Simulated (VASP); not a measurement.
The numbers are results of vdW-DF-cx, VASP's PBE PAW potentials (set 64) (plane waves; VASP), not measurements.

The input files of a VASP run:

KPOINTS:
```
Automatic mesh
0
Gamma
10 10 10
0 0 0
```

INCAR:
```
SYSTEM = HgSe
PREC = Accurate; ENCUT = 520; LREAL = .FALSE.
LASPH = .TRUE.
EDIFF = 1E-7; NELM = 100; ALGO = Normal
LMAXMIX = 6
ISMEAR = 1; SIGMA = 0.1
GGA = CX; LUSE_VDW = .TRUE.; AGGAC = 0.0
ISIF = 2
LWAVE = .FALSE.; LCHARG = .FALSE.
```

POSCAR:
```
HgSe
1.0
  0.0000000000   3.0874225898   3.0874225898
  3.0874225898   0.0000000000   3.0874225898
  3.0874225898   3.0874225898   0.0000000000
Hg Se
1 1
Cartesian
  0.0000000000   0.0000000000   0.0000000000
  1.5437112949   1.5437112949   1.5437112949
```

POTCAR, in this order: Hg Se (PBE.64 set). Program: vasp_std.

Unless said otherwise, spin-orbit coupling is left out, though it shifts the bands of the heavy elements here.

Question: Predict the energy per atom (σ→0), band gap (on the k-mesh).

Answer: 
| Property | Result |
|---|---|
| energy per atom (σ→0) | 0.079 eV/atom |
| band gap (on the k-mesh) | none (metal, semimetal or under 0.01 eV) |

### OSZICAR
```
...
DAV:   8     0.157165684109E+00    0.12032E-02   -0.15117E-02  1287   0.179E+00    0.202E-01
DAV:   9     0.157357887968E+00    0.19220E-03   -0.21322E-03  1402   0.730E-01    0.742E-02
DAV:  10     0.157358703410E+00    0.81544E-06   -0.18648E-04  1292   0.198E-01    0.310E-02
DAV:  11     0.157343384538E+00   -0.15319E-04   -0.59275E-05  1247   0.923E-02    0.198E-02
DAV:  12     0.157345664926E+00    0.22804E-05   -0.10921E-05  1317   0.504E-02    0.580E-03
DAV:  13     0.157345555148E+00   -0.10978E-06   -0.10071E-06  1312   0.717E-03    0.275E-03
DAV:  14     0.157345465807E+00   -0.89341E-07   -0.21919E-07  1257   0.313E-03
   1 F= 0.15734547E+00 E0= 0.15727873E+00  d E =0.200208E-03
```

The compound is HgSe in the zinc blende structure. It was relaxed first.
